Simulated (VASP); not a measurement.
Here is a VASP 6.6.1 calculation.

INCAR

```
SYSTEM = MoN2
ALGO     = Normal         ! electronic algorithm
EDIFF    = 1E-7           ! SCF threshold, eV
ENCUT    = 520            ! plane-wave cutoff, eV
GGA      = PE             ! functional
ISIF     = 2              ! what is computed and relaxed
ISMEAR   = 0              ! smearing method
IVDW     = 12             ! dispersion correction
LASPH    = .TRUE.         ! aspherical terms in the spheres
LCHARG   = .FALSE.        ! write CHGCAR
LREAL    = .FALSE.        ! projectors in reciprocal space
LWAVE    = .FALSE.        ! write WAVECAR
NBANDS   = 19             ! bands
NELM     = 80             ! most SCF steps
PREC     = Accurate       ! precision mode
SIGMA    = 0.02           ! smearing width, eV
```

Contents of KPOINTS:

```
k-points
0
G
  6 6 6
  0 0 0
```

The input POSCAR:

```
MoN2
1.0
    1.4270000000      0.8238788300      5.3126666700
   -1.4270000000      0.8238788300      5.3126666700
    0.0000000000     -1.6477576700      5.3126666700
Mo N
1 2
Direct
    1.0000000000      0.0000000000      0.0000000000
    0.2580000000      0.2580000000      0.2580000000
    0.4020000000      0.4020000000      0.4020000000
```

Potentials or basis: VASP PAW PBE potentials, release 64 (Mo_sv, N).

The run is started by

```bash
$ cat potpaw_PBE.64/Mo_sv/POTCAR potpaw_PBE.64/N/POTCAR > POTCAR
$ mpirun -np 1 vasp_std > vasp.out
```

Problem. Estimate the largest force.

Solution. 1.056 eV/Å.

Problem. What does it give for the band gap on the k mesh?

Solution. None (metal or under the smearing width).

Stress tensor (GPa, compression positive):
```
21.87  0.00  0.00
 0.00 21.87  0.00
 0.00  0.00 -1.94
```

Caveat: the k mesh is coarse (spacing up to 0.43 Å⁻¹), so the values aren't converged; pairwise dispersion overbinds metals, which lowers pressure and volume; forces of over 1 eV/Å show positions far from the minimum, so gaps and moduli don't describe the material at rest.

The PBE+D3(BJ) single point behind this (3 atoms in its input) needed 39 s of wall time on one MPI rank of Intel Xeon 6975P-C (Granite Rapids). The host was shared with other jobs, which can slow a run.
